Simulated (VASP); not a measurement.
```yaml
crystal:
  lattice:
    - [0.00000, 2.92334, 2.92334]
    - [2.92334, 0.00000, 2.92334]
    - [2.92334, 2.92334, 0.00000]
  atoms:
    - { symbol: Ag, position: [0.00000, 0.00000, 0.00000] }
    - { symbol: Br, position: [0.50000, 0.50000, 0.50000] }
```

The numbers are results of PBE GGA with D4 dispersion, VASP's PBE PAW potentials (set 64) (plane waves; VASP 6.6.1), not measurements. Settings: 520 eV cut-off, 8×8×8 Γ-centred mesh, Gaussian smearing of 0.050 eV, potentials Ag Br.

### Question
The job: AgBr (rock salt), 2 atoms, PBE-D4, static run, 520 eV, 8×8×8 Γ-centred mesh. Roughly how much core time does it take on a busy server core?

### Answer
About 30 core-seconds (one run on a shared machine, a rough figure). It had 29 irreducible k-points, 13 bands, up to 1365 plane waves and 13 electronic steps.

The compound is AgBr in the rock salt structure. This cell is one point of a volume scan, at 1.06 of the reference volume.
